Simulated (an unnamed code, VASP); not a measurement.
# GaAs in two plane-wave programs, part 3 of 3

Wanted: the spread between two codes on one cell, functional and k mesh. The cell is taken from a series of runs on this material, whose earlier steps may have relaxed, scaled, displaced or heated it; both programs get it as it stands.

VASP 6.6.1 and the unnamed code.

So far: Starting point; the unnamed code: zone-centre phonons, PBEsol, pair 1; VASP: zone-centre phonons, PBEsol, pair 1; Comparison.

## (5) VASP: zone-centre phonons, PBEsol, pair 2

Level of this step: PBEsol; plane waves and PAW (Ga_d, As) (VASP).

Second derivatives magnify differences that forces hide, and they need a tight electronic threshold.

Input file INCAR:

```
SYSTEM = GaAs
PREC = Accurate
ENCUT = 500
EDIFF = 1E-08
NELM = 120
ISMEAR = 0
SIGMA = 0.01
LREAL = .FALSE.
ALGO = Normal
GGA = PS
NBANDS = 15
LORBIT = 11
LWAVE = .FALSE.
LCHARG = .FALSE.
ISIF = 2
IBRION = 8
LASPH = .TRUE.
GGA_COMPAT = .FALSE.
EFERMI = MIDGAP
NELMDL = -8
KPAR = 2
```

Input file POSCAR:

```
GaAs
1.0
    4.1106371658      0.0000000000      0.0000000000
   -2.0553185829      3.4562293313      0.0000000000
    0.0000000000      0.0000000000     24.9000000000
Ga As
1 1
Direct
    0.3317604036      0.6635208072      0.4122168280
    0.6682395964      0.3364791928      0.3909960234
```

Input file KPOINTS:

```
Automatic mesh
0
Gamma
9 9 1
0 0 0
```

The projector-augmented-wave data sets are Ga_d and As (PBE family, release 64).

Started as:

```console
$ mpirun -np 2 vasp_std
```

Numbers of over 12 decimals in the logs are rounded to 6 here.

Log:

```text
[banner, memory and clock lines left out]
running    2 mpi-ranks, on    1 nodes
[...]
[... a notice as in an earlier step ...]

 LDA part: xc-table for (Slater+PW92), standard interpolation
 POSCAR, INCAR and KPOINTS ok, starting setup
[...]
entering main loop
       N       E                     dE             d eps       ncg     rms          rms(c)
DAV:   1     0.738559591179E+02    0.73856E+02   -0.68408E+03   910   0.825E+02
DAV:   2    -0.109582945569E+01   -0.74952E+02   -0.71959E+02   962   0.172E+02
DAV:   3    -0.812597962932E+01   -0.70302E+01   -0.69872E+01   932   0.532E+01
DAV:   4    -0.843679529129E+01   -0.31082E+00   -0.31049E+00  1111   0.126E+01
[...]
DAV:  27    -0.809856760803E+01   -0.51701E-07   -0.45282E-10   711   0.980E-05    0.177E-05
DAV:  28    -0.809856762391E+01   -0.15884E-07    0.15383E-10   711   0.638E-05    0.647E-06
DAV:  29    -0.809856762931E+01   -0.53997E-08    0.23410E-10   683   0.451E-05
   1 F= -.80985676E+01 E0= -.80985676E+01  d E =0.000000E+00
[...]
RMM:  12    -0.437512478794E-01    0.10168E-07   -0.19956E-09  1587   0.457E-05    0.356E-06
RMM:  13    -0.437512688756E-01   -0.20996E-07   -0.44884E-10  1476   0.254E-05    0.297E-06
RMM:  14    -0.437512682799E-01    0.59570E-09    0.47546E-10  1549   0.183E-05    0.120E-06
 first order change of Fermi-energy  -0.73466E-02
 force on displaced ion       2 direction 2 :  -0.000 -10.651   0.083
 Linear response progress:
  Degree of freedom:   6/  6
       N       E                     dE             d eps       ncg     rms          rms(c)
RMM:   1    -0.624337782899E-01   -0.62434E-01    0.69887E-02  1571   0.108E+00
RMM:   2    -0.625067591408E-01   -0.72981E-04   -0.16928E-03  1342   0.256E-01    0.435E-02
RMM:   3    -0.625073434253E-01   -0.58428E-06   -0.22798E-04  1547   0.979E-02    0.234E-02
RMM:   4    -0.625111079480E-01   -0.37645E-05   -0.52222E-05  1586   0.458E-02    0.844E-03
[...]
RMM:   8    -0.624985484588E-01   -0.32141E-06   -0.98138E-08  1512   0.129E-03    0.287E-04
RMM:   9    -0.624980725224E-01    0.47594E-06   -0.86491E-08  1471   0.111E-03    0.188E-04
RMM:  10    -0.624980753489E-01   -0.28265E-08   -0.93730E-08  1463   0.700E-04    0.116E-04
 first order change of Fermi-energy  -0.11511E+01
 force on displaced ion       2 direction 3 :   0.000   0.088  -2.338
 Linear response finished
```

OUTCAR, selected parts (step 5):

```text
  Total       -1.3028927     -0.4254778      0.0002017      0.0000000      0.0001009      0.0000000
  in kB       -5.9007634     -1.9269767      0.0009133      0.0000000      0.0004569      0.0000000
  external PRESSURE =      -2.6089423 kB  Pullay stress =       0.0000000 kB

 POSITION                                       TOTAL-FORCE (eV/Angst)
 -----------------------------------------------------------------------------------
      0.00000      2.29328     10.26420         0.000000      0.000014      0.008070
      2.05532      1.16295      9.73580         0.000000     -0.000014     -0.008070
 -----------------------------------------------------------------------------------
    total drift:                                0.000003     -0.000593      0.001414

[... 1 part as in an earlier step ...]

[... 1 further part left out ...]
```

## (6) the unnamed code: zone-centre phonons, PBEsol, pair 2

The same cell, functional and mesh now go to the unnamed code, which takes its cutoff from its data sets.

The cell is taken from a series of runs on this material, whose earlier steps may have relaxed, scaled, displaced or heated it; both programs get it as it stands.

Input file input.yaml:

```yaml
crystal:
  lattice:
    - [4.1106371658, 0.0, 0.0]
    - [-2.0553185829, 3.4562293313, 0.0]
    - [0.0, 0.0, 24.9]
  atoms:
    - { symbol: Ga, position: [0.3317604036, 0.6635208072, 0.412216828] }
    - { symbol: As, position: [0.6682395964, 0.3364791928, 0.3909960234] }
  periodic: [true, true, false]
kpoints:
  mp_grid: { grid: [9, 9, 1] }
hamiltonian:
  xc: pbesol
  pseudopotentials: { kind: paw, paw: { folder: soft_1 }, xc_functional: pbe }
scf:
  occupations: { method: fixed }
output:
  eigenvalues: true
phonons:
  method: dfpt
```

Started as:

```console
$ dft run input.yaml --threads 4 --pin off --max-ram 16384MiB --backend cpu --events-out ev --progress --plain --runs-dir out
```

Log:

```text
[...]
Crystal: 2 atoms, lattice volume = 353.762 Å³
Basis set: ecut = 420 eV, 6931 PW (Γ), exchange–correlation on 60×60×360 points (8 copies of the dense FFT grid, shifted against one another)
Bands: 18, of which v1, the nominal top of the filled ones, is band 14 counted from 1 (13 counted from 0)
Symmetry: 2 space group operations
k-points: 25 of 81 (time reversal used)
[...]
k-point 2: bands = [... 10 lower, -15.9919, -8.8248, -6.7549, -6.3606, -2.9599, -1.6034 (-1.6034°), 0.0022, 0.4070]
  k-point 24: bands = [... 10 lower, -15.3209, -10.5701, -7.6740, -6.0053, -2.6952, -0.3380 (-0.3380°), 0.1972, 1.0765]
  ° read free of the cell's end (the report's vacuum.weakly_bound_levels)
[...]
ASR residual: 1.563e-4 → 0.000e0 eV/Å²; symmetrization residual: 1.302e-5 eV/Å²
  ASR residual per site (eV/Å²): 8.62e-5 1.56e-4
  Γ frequencies (cm⁻¹): 0.00 0.00 0.00 133.57 276.93 282.45
[...]
[key lines of the parts left out:]
SCF converged after 11 iterations
Free energy (F): -8555.874301 eV
Fermi energy:    -5.259273 eV
```

It took 31 s on 4 threads of Arm Neoverse V1, shared host; peak memory 1.1 GiB.

## (7) Side by side

What differs besides the data sets and the points named for the pairs above, as far as they apply: the data sets hold 28 valence electrons in the unnamed code (on its PAW soft_1 files) and 18 in VASP. Total energies have different zeros and are not compared.

Both answers:

| quantity | unnamed code | VASP | difference |
| --- | --- | --- | --- |
| optical mode 1 (cm⁻¹) | 133.6 | 132.8 | +0.60 % |
| optical mode 2 (cm⁻¹) | 276.9 | 277.8 | -0.33 % |
| optical mode 3 (cm⁻¹) | 282.4 | 283.2 | -0.27 % |

Modes are paired by rising frequency, not by their patterns, so a pair may set unlike modes beside each other; they are those without the splitting of longitudinal modes. Where the cell holds vacuum, a pressure given here is an average over it and none of the material.

## (8) the unnamed code: zone-centre phonons, PBEsol, pair 3

Second derivatives magnify differences that forces hide, and they need a tight electronic threshold.

The cell is taken from a series of runs on this material, whose earlier steps may have relaxed, scaled, displaced or heated it; both programs get it as it stands.

input.yaml, the sections that differ from step 6:

```yaml
crystal:
  lattice:
    - [3.9909098697, 0.0, 0.0]
    - [-1.9954549348, 3.5599162113, 0.0]
    - [0.0, 0.0, 24.9]
  atoms:
    - { symbol: Ga, position: [0.3348056599, 0.6696113197, 0.4122169925] }
    - { symbol: As, position: [0.6651943401, 0.3303886803, 0.3909958589] }
  periodic: [true, true, false]
# kpoints, hamiltonian, scf, output, phonons: as in step 6
```

Log:

```text
[...]
Crystal: 2 atoms, lattice volume = 353.762 Å³
Basis set: ecut = 420 eV, 6911 PW (Γ), exchange–correlation on 60×60×360 points (8 copies of the dense FFT grid, shifted against one another)
Bands: 18, of which v1, the nominal top of the filled ones, is band 14 counted from 1 (13 counted from 0)
Symmetry: 2 space group operations
k-points: 25 of 81 (time reversal used)
[...]
k-point 2: bands = [... 10 lower, -16.0264, -8.9838, -6.7981, -6.0638, -2.6527, -1.6117 (-1.6117°), -0.1399, 0.3585]
  k-point 24: bands = [... 10 lower, -15.2509, -10.5678, -7.7330, -5.9528, -2.7087, -0.7492, -0.0637, 0.9846]
  ° read free of the cell's end (the report's vacuum.weakly_bound_levels)
[...]
ASR residual: 2.994e-4 → 0.000e0 eV/Å²; symmetrization residual: 1.219e-5 eV/Å²
  ASR residual per site (eV/Å²): 2.99e-4 2.07e-4
  Γ frequencies (cm⁻¹): 0.00 0.00 0.00 133.56 277.26 282.15
[...]
[key lines of the parts left out:]
SCF converged after 11 iterations
Free energy (F): -8555.874081 eV
Fermi energy:    -5.259215 eV
```

The job ended after 31 s (4 threads of Arm Neoverse V1, shared host; peak memory 1.1 GiB).

## (9) VASP: zone-centre phonons, PBEsol, pair 3

The same cell, functional and mesh now go to VASP, with its own data sets.

INCAR is that of step 5.

Input file POSCAR:

```
GaAs
1.0
    3.9909098697      0.0000000000      0.0000000000
   -1.9954549348      3.5599162113      0.0000000000
    0.0000000000      0.0000000000     24.9000000000
Ga As
1 1
Direct
    0.3348056599      0.6696113197      0.4122169925
    0.6651943402      0.3303886803      0.3909958589
```

KPOINTS is that of step 5.

Started as:

```console
$ mpirun -np 2 vasp_std
```

Log:

```text
[... set-up lines as in an earlier step ...]
 entering main loop
       N       E                     dE             d eps       ncg     rms          rms(c)
DAV:   1     0.723487491195E+02    0.72349E+02   -0.69089E+03   934   0.830E+02
DAV:   2    -0.104549520435E+01   -0.73394E+02   -0.69810E+02   932   0.170E+02
DAV:   3    -0.812908838158E+01   -0.70836E+01   -0.70463E+01   968   0.535E+01
DAV:   4    -0.843787123238E+01   -0.30878E+00   -0.30846E+00  1104   0.123E+01
[...]
DAV:  27    -0.809833846864E+01   -0.52303E-07   -0.49370E-10   732   0.107E-04    0.187E-05
DAV:  28    -0.809833848402E+01   -0.15379E-07    0.16482E-10   690   0.702E-05    0.733E-06
DAV:  29    -0.809833848954E+01   -0.55229E-08    0.23894E-10   718   0.470E-05
   1 F= -.80983385E+01 E0= -.80983385E+01  d E =0.000000E+00
 Linear response reoptimize wavefunctions to high precision
DAV:   1    -0.809833849127E+01   -0.17299E-08    0.33575E-10   725   0.231E-05
DAV:   2    -0.809833849127E+01   -0.36380E-11    0.35755E-10   718   0.130E-05
 Linear response DOF=           6
 Linear response progress:
[...]
RMM:  12    -0.440771541891E-01    0.11832E-07   -0.15355E-09  1530   0.521E-05    0.340E-06
RMM:  13    -0.440771789610E-01   -0.24772E-07   -0.67648E-10  1552   0.317E-05    0.266E-06
RMM:  14    -0.440771809312E-01   -0.19702E-08    0.12329E-10  1457   0.217E-05    0.152E-06
 first order change of Fermi-energy  -0.16965E-02
 force on displaced ion       2 direction 2 :  -0.000 -10.268  -0.086
 Linear response progress:
  Degree of freedom:   6/  6
       N       E                     dE             d eps       ncg     rms          rms(c)
RMM:   1    -0.624087722197E-01   -0.62409E-01    0.70134E-02  1572   0.108E+00
RMM:   2    -0.625069837811E-01   -0.98212E-04   -0.16779E-03  1347   0.255E-01    0.435E-02
RMM:   3    -0.625077363300E-01   -0.75255E-06   -0.22569E-04  1545   0.977E-02    0.234E-02
RMM:   4    -0.625114648170E-01   -0.37285E-05   -0.52394E-05  1583   0.460E-02    0.846E-03
[...]
RMM:  15    -0.624995812634E-01   -0.48124E-07   -0.14381E-09  1500   0.766E-05    0.625E-06
RMM:  16    -0.624996208791E-01   -0.39616E-07   -0.79617E-10  1483   0.545E-05    0.277E-06
RMM:  17    -0.624996302613E-01   -0.93822E-08   -0.78667E-10  1470   0.356E-05    0.252E-06
 first order change of Fermi-energy  -0.11712E+01
 force on displaced ion       2 direction 3 :  -0.000  -0.081  -2.333
 Linear response finished
```

Hardware: 2 MPI ranks of Intel Xeon 6975P-C (Granite Rapids), shared host.

From OUTCAR (step 9):

```text
  Total       -0.4030190     -1.3254937      0.0002208     -0.0000000     -0.0003007     -0.0000000
  in kB       -1.8252615     -6.0031223      0.0010002     -0.0000000     -0.0013617     -0.0000000
  external PRESSURE =      -2.6091279 kB  Pullay stress =       0.0000000 kB

 POSITION                                       TOTAL-FORCE (eV/Angst)
 -----------------------------------------------------------------------------------
      0.00000      2.38376     10.26420        -0.000000     -0.000504      0.008173
      1.99545      1.17616      9.73580         0.000000      0.000504     -0.008173
 -----------------------------------------------------------------------------------
    total drift:                                0.000000     -0.000252      0.001391

[... 1 part as in an earlier step ...]

[... 1 further part left out ...]
```

## (10) Comparison

What differs besides the data sets and the points named for the pairs above, as far as they apply: the data sets hold 28 valence electrons in the unnamed code (on its PAW soft_1 files) and 18 in VASP. Total energies have different zeros and are not compared.

The two programs side by side:

| quantity | unnamed code | VASP | difference |
| --- | --- | --- | --- |
| optical mode 1 (cm⁻¹) | 133.6 | 132.8 | +0.56 % |
| optical mode 2 (cm⁻¹) | 277.3 | 278.1 | -0.30 % |
| optical mode 3 (cm⁻¹) | 282.1 | 282.6 | -0.15 % |

Modes are paired by rising frequency, not by their patterns, so a pair may set unlike modes beside each other; they are those without the splitting of longitudinal modes. Where the cell holds vacuum, a pressure given here is an average over it and none of the material.

## (11) Outcome

```yaml
r_m_s_difference_of_the_optical_zone_centre_modes_each_program_s_sorted_by_frequency_zone_centre_phonons_pbesol_pair_1: 0.50 cm⁻¹
r_m_s_difference_of_the_optical_zone_centre_modes_each_program_s_sorted_by_frequency_zone_centre_phonons_pbesol_pair_2: 0.82 cm⁻¹
difference_in_optical_mode_1_zone_centre_phonons_pbesol_pair_2: +0.6 %
r_m_s_difference_of_the_optical_zone_centre_modes_each_program_s_sorted_by_frequency_zone_centre_phonons_pbesol_pair_3: 0.69 cm⁻¹
difference_in_optical_mode_1_zone_centre_phonons_pbesol_pair_3: +0.6 %
```

In words: The r.m.s. difference of the optical zone-centre modes, each program's sorted by frequency is 0.50 cm⁻¹ (zone-centre phonons, PBEsol, pair 1). The data sets hold unlike numbers of valence electrons (28 in the unnamed code and 18 in VASP), so part of the differences may come from the potentials. Among the rows given in per cent, the largest difference of the zone-centre phonons, PBEsol, pair 2 pair is in optical mode 1, +0.6 %. Among the rows given in per cent, the largest difference of the zone-centre phonons, PBEsol, pair 3 pair is in optical mode 1, +0.6 %. 2 further pairs of this series are not shown here. Such differences can come from data sets, numerical settings and the points named under the comparisons, not from the functional's error against experiment.

[Lines on the potential files, build, host, timing and source positions are cut from VASP's logs without a mark.]

[Logs are printed without paths, hosts, clocks, repeated set-up lines and the standing remarks that a program may print on its own settings, such as how far it seeks lower states.]

[Hosts, paths, dates, database ids (printed as entryN), source tags and the programs' standing remarks are cut or masked in the printed files.]

[VASP runs that did not converge can be left out without a line of their own.]
